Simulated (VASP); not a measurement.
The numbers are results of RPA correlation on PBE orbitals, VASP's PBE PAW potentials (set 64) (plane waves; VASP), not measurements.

A VASP calculation is set up with these files.

File POSCAR:
```
NaF
1.0
  0.0000000000   2.3150000000   2.3150000000
  2.3150000000   0.0000000000   2.3150000000
  2.3150000000   2.3150000000   0.0000000000
Na F
1 1
Direct
  0.0000000000   0.0000000000   0.0000000000
  0.5000000000   0.5000000000   0.5000000000
```

### INCAR
```
# general
SYSTEM   =  NaF
PREC     =  Normal
ENCUT    =  500   # plane-wave cut-off (eV)
LREAL    =  .FALSE.   # projection in real space or not
LASPH    =  .TRUE.
NBANDS   =  648

# electronic loop
ALGO     =  ACFDT

# smearing
ISMEAR   =  0
SIGMA    =  0.01

# functional
GGA      =  PE   # PBE

# output
LWAVE    =  .FALSE.
LCHARG   =  .FALSE.

# other
NOMEGA   =  12
ENCUTGW  =  300
```

File KPOINTS:
```
Automatic mesh
0
Gamma
4 4 4
```

POTCAR, in this order: Na_sv_GW F_GW_new (PBE.64 set). Program: vasp_std. Read from the step before: WAVECAR, WAVEDER.

Output

File OSZICAR:
```
energies w=
    0.000    1.323    0.000    4.224    0.000    7.957    0.000   13.308
    0.000   21.480    0.000   34.417    0.000   55.383    0.000   90.052
    0.000  148.845    0.000  253.215    0.000  460.484    0.000 1043.136
NQ=   1    0.0000    0.0000    0.0000,
 performed       3853000 updates of chi_q(r,r)
NQ=   2    0.2500    0.0000    0.0000,
 performed       7706000 updates of chi_q(r,r)
NQ=   3    0.5000    0.0000    0.0000,
 performed      11559000 updates of chi_q(r,r)
NQ=   4    0.2500    0.2500    0.0000,
 performed      15412000 updates of chi_q(r,r)
NQ=   5    0.5000    0.2500    0.0000,
 performed      19265000 updates of chi_q(r,r)
NQ=   6   -0.2500    0.2500    0.0000,
 performed      23118000 updates of chi_q(r,r)
NQ=   7    0.5000    0.5000    0.0000,
 performed      26971000 updates of chi_q(r,r)
NQ=   8   -0.2500    0.5000    0.2500,
 performed      30824000 updates of chi_q(r,r)
```

File OUTCAR:
```


      cutoff energy     smooth cutoff   RPA   correlation   Hartree contr. to MP2
---------------------------------------------------------------------------------
            300.000           240.000      -17.0669967270      -24.2283704748
            285.714           228.571      -16.7840403295      -23.8578532101
            272.109           217.687      -16.4784361854      -23.4529130378
            259.151           207.321      -16.1556924649      -23.0205764792
            246.811           197.449      -15.8171982207      -22.5623971211
            235.058           188.046      -15.4576054301      -22.0710948840
            223.865           179.092      -15.0878397195      -21.5613778966
            213.204           170.564      -14.7031140540      -21.0266633335
  linear regression
  converged value                          -20.5871050965      -29.0148349082
```
(Selected blocks of OUTCAR.)

The RPA correlation energy is still falling at the highest response cutoff (-17.07 eV at 300 eV), so the value of -20.59 eV rests on the extrapolation to infinite cutoff. Only one k-mesh was run, so convergence in k-points is not tested.

The compound is NaF in the rock salt structure. The cell was not relaxed at this level. The k-mesh is coarse (spacing up to 0.59 per Å, 2π included), so the numbers may not be converged in it.
